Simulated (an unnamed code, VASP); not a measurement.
# La3B7O15 in two plane-wave programs, part 2 of 2

Wanted: the spread between two codes on one cell, functional and k mesh. Of the first pair: The structure shown is frame 63 of the unnamed code's trajectory.

VASP 6.6.1 and the unnamed code.

So far. Step 6 (VASP: single point, RPBE, pair 2): The run ends at a pressure of 8.84 GPa, with forces up to 3.6 eV/Å.

**9. VASP: single point, RPBE, pair 3**

Level of this step: RPBE; plane waves and PAW (B, La, O) (VASP).

The same cell, functional, mesh and smearing now go to VASP, with its own data sets.

Input file INCAR:

```
SYSTEM = La3B7O15
PREC = Accurate
ENCUT = 520
EDIFF = 1E-06
NELM = 200
ISMEAR = -1
SIGMA = 0.05
LREAL = Auto
ALGO = Normal
GGA = RP
NBANDS = 360
LASPH = .TRUE.
LORBIT = 11
LWAVE = .FALSE.
LCHARG = .FALSE.
ISIF = 2
GGA_COMPAT = .FALSE.
EFERMI = MIDGAP
LMAXMIX = 6
NCORE = 2
```

Input file POSCAR:

```
La3B7O15
1.0
   10.3638200000      0.0000000000      0.0000000000
    0.0000000000     10.3638200000      0.0000000000
    0.0000000000      0.0000000000     10.3638200000
B La O
28 12 60
Direct
    0.9238678402      0.2289503291      0.5485911565
    0.7536313830      0.2773784184      0.7060524015
    0.0431501126      0.3869808623      0.4180601361
    0.7471472874      0.4919132135      0.5270739940
    0.5021604003      0.5247582455      0.5338475581
    0.4599462360      0.3907536024      0.2528797297
    0.9818483918      0.1894764672      0.7805809055
    0.9817229554      0.9997201804      0.9196415993
    0.7503314415      0.8036997941      0.5585199280
    0.7827422707      0.1565831904      0.0709776897
    0.8167741238      0.9060269283      0.0189196648
    0.6446368231      0.5729354620      0.2098743513
    0.1537463985      0.1479473785      0.9530655685
    0.4082760990      0.9048401072      0.3855431684
    0.3796380099      0.8219652599      0.7746468001
    0.1833204359      0.9017717405      0.2930579651
    0.5721635459      0.7388781357      0.3834011011
    0.1716934489      0.2747346056      0.5940859644
    0.1815546777      0.6955446930      0.7254274968
    0.7763546646      0.0661049690      0.4545235251
    0.8033813787      0.9770914586      0.2371326403
    0.6346501580      0.5552006885      0.7295475992
    0.3206636163      0.1529262376      0.7676609590
    0.0681408979      0.5466613662      0.7848167954
    0.2426614897      0.0573919655      0.4680224087
    0.3368063127      0.5951087533      0.0712768072
    0.2891308417      0.8417842070      0.5700697233
    0.5324098643      0.1816801141      0.0235820383
    0.4903211364      0.8260178197      0.0863388210
    0.4123093608      0.4427035591      0.8541348653
[... 64 atom lines left out ...]
    0.9763677872      0.6389535905      0.0815143451
    0.9780370558      0.0412878649      0.7896991650
    0.9369518189      0.8640346899      0.9408982402
    0.0420887279      0.4702899124      0.3147102130
    0.2719171116      0.9263958656      0.1932781542
    0.4921351394      0.0559542717      0.0581638817
```

Input file KPOINTS:

```
Automatic mesh
0
Gamma
1 1 1
0 0 0
```

The projector-augmented-wave data sets are B, La and O (PBE family, release 64).

Started as:

```sh
$ mpirun -np 8 vasp_gam
```

The program printed:

```text
[... set-up lines as in an earlier step ...]
 entering main loop
       N       E                     dE             d eps       ncg     rms          rms(c)
DAV:   1     0.146154471739E+05    0.14615E+05   -0.20648E+05   856   0.272E+03
DAV:   2     0.512131715825E+04   -0.94941E+04   -0.86012E+04   784   0.853E+02
DAV:   3     0.114912201402E+04   -0.39722E+04   -0.34647E+04   760   0.368E+02
DAV:   4    -0.341128978191E+03   -0.14903E+04   -0.13224E+04   872   0.212E+02
[...]
DAV:  19    -0.773658470641E+03    0.30157E-05   -0.38842E-05  1384   0.184E-02    0.934E-03
DAV:  20    -0.773658471122E+03   -0.48058E-06   -0.15162E-05  1256   0.946E-03    0.534E-03
DAV:  21    -0.773658470890E+03    0.23214E-06   -0.15905E-06   608   0.553E-03
   1 F= -.77365847E+03 E0= -.77365847E+03  d E =-.928405E-16
```

Hardware: 8 MPI ranks of Intel Xeon Platinum 8481C at 2.70GHz (Sapphire Rapids), shared host.

Parts of OUTCAR (step 9):

```text
  Total       56.6263625     44.9667980     52.0528634      1.0143659      1.1114173      3.6589871
[...]
1.04530      8.26900      2.93760         0.453104     -0.021186      0.231814
      7.88280      9.13190      6.87300        -0.040244      0.194631      0.970376
      8.33870      9.97790      3.80650        -0.156429      0.253095      0.857540
      3.26890      8.55570      4.53450         0.899784     -1.680514     -2.333213
      0.87570      0.34130     10.35440         0.239449     -1.080309      0.393872
     10.22920      4.79480      8.63910        -0.540258      0.267068      1.103955
      1.32790      4.13570      5.45670         0.457431     -0.011963     -0.332933
      2.77150      2.68820      7.27120        -0.527374      2.033066     -0.466076
      2.38040     10.10420      6.04730         0.116602      0.194284      0.494258
      8.92800      2.68130      0.97520         0.636059      1.538351      0.957463
      8.63240      5.20420      4.43450        -1.236525      0.308028      0.424982
      2.39300      2.03160      5.07260        -0.094099     -0.447341     -0.348307
      7.29900      8.70790     10.12740        -0.088661      0.163924     -0.104732
      8.54400      3.35170      6.12630        -1.383323     -0.987726      1.341935
[...]
-----------------------------------------------------------------------------------
    total drift:                                0.019564     -0.004658     -0.012932

  FREE ENERGIE OF THE ION-ELECTRON SYSTEM (eV)
  ---------------------------------------------------
  free  energy   TOTEN  =      -773.6584708897 eV

  energy  without entropy=     -773.6584708897  energy(sigma->0) =     -773.65847089

[... 1 part as in an earlier step ...]

[... 1 further part left out ...]
[key lines of the parts left out:]
E-fermi :   5.6354
```

The run ends at a pressure of 7.37 GPa, with forces up to 3.3 eV/Å.

**10. Differences**

Forces on 10 of the 100 atoms, those with the largest forces and the largest differences (eV/Å; atoms numbered as in POSCAR):

```
atom         unnamed x, y, z            VASP x, y, z
  B9   0.534, -0.998, -2.013   0.497, -1.021, -2.024
 B10  -0.303, -1.823, -1.865  -0.321, -1.817, -1.918
 B22   1.910, -0.861, -2.541   1.899, -0.811, -2.524
 B26   0.003, -1.998, -1.755  -0.018, -2.014, -1.740
 O43     0.614, 0.080, 0.320     0.554, 0.154, 0.291
 O52    -0.039, 0.126, 0.890    -0.040, 0.195, 0.970
 O54   0.928, -1.658, -2.324   0.900, -1.681, -2.333
 O60     0.570, 1.464, 0.930     0.636, 1.538, 0.957
 O73   2.299, -0.468, -0.580   2.310, -0.428, -0.586
 O87    -1.650, 0.765, 2.529    -1.662, 0.755, 2.527
```

The forces differ by 33 meV/Å r.m.s., which is 3.9 % of the r.m.s. force of 0.862 eV/Å (both taken over all components).

**11. Outcome**

```json
{
 "r.m.s. force difference (single point, RPBE, pair 1)": "3.3 % of the r.m.s. force",
 "r.m.s. force difference (single point, RPBE, pair 2)": "3.7 % of the r.m.s. force",
 "r.m.s. force difference (single point, RPBE, pair 3)": "3.9 % of the r.m.s. force"
}
```

**Reading.** The r.m.s. force difference is 3.9 % of the r.m.s. force (single point, RPBE, pair 3), beyond the 3 % picked in this series as the mark of a large difference. What causes the difference of the single point, RPBE, pair 1 pair stays open here. What causes the difference of the single point, RPBE, pair 2 pair stays open here. What causes the difference of the single point, RPBE, pair 3 pair stays open here. Such differences can come from data sets, numerical settings and the points named under the comparisons, not from the functional's error against experiment.

[Lines on the potential files, build, host, timing and source positions are cut from VASP's logs without a mark.]

[Logs are printed without paths, hosts, clocks, repeated set-up lines and the standing remarks that a program may print on its own settings, such as how far it seeks lower states.]

[Hosts, paths, dates, database ids (printed as entryN), source tags and the programs' standing remarks are cut or masked in the printed files.]

[VASP runs that did not converge can be left out without a line of their own.]
